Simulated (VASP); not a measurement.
VASP runs on AgBr (space group Fm-3m) share one base input (PBE GGA, plane waves, VASP's PBE PAW potentials (set 64)) and change the settings named in each case.

**INCAR**
```
ALGO = Normal
EDIFF = 1E-6
ENCUT = 300
GGA = PE
ISIF = 2
ISMEAR = 0
LASPH = T
LCHARG = F
LMAXMIX = 4
LREAL = F
LWAVE = F
NELM = 100
PREC = Accurate
SIGMA = 0.01
SYSTEM = AgBr
```

### KPOINTS
```
Automatic
0
Gamma
 8 8 8
0 0 0
```

POSCAR:
```
AgBr
1.0
  0.0000000000   2.8233360000   2.8233360000
  2.8233360000   0.0000000000   2.8233360000
  2.8233360000   2.8233360000   0.0000000000
Ag Br
1 1
Direct
  0.0000000000   0.0000000000   0.0000000000
  0.5000000000   0.5000000000   0.5000000000
```

POTCAR, in this order: Ag Br (PBE.64 set). Program: vasp_std.

```csv
change,E(σ→0) (eV/atom),pressure (GPa),gap on the mesh (eV)
base run,-2.4678,5.00,0.66
GGA = PS,?,?,?
"GGA_COMPAT = .FALSE., LNONCOLLINEAR = .TRUE., LSORBIT = .TRUE., MAGMOM = 0.0 0.0 0.0 0.0 0.0 0.0, program vasp_ncl",-2.4918,5.00,0.57
KPOINTS 2×2×2 Γ-centred mesh,-1.9225,12.85,0.54
```

Task: Fill in the missing entries.

Result: 
- GGA = PS, E(σ→0) (eV/atom): -2.8508
- GGA = PS, pressure (GPa): 0.66
- GGA = PS, gap on the mesh (eV): 0.49

Energies of different potentials or functionals have different zeros. At this cut-off the stress carries a Pulay error, which pulls relaxed volumes low.

The structure comes from a computed database's AgBr entry; how it stands against other phases isn't given here. The cell was not relaxed at this level, and it may have been scaled.
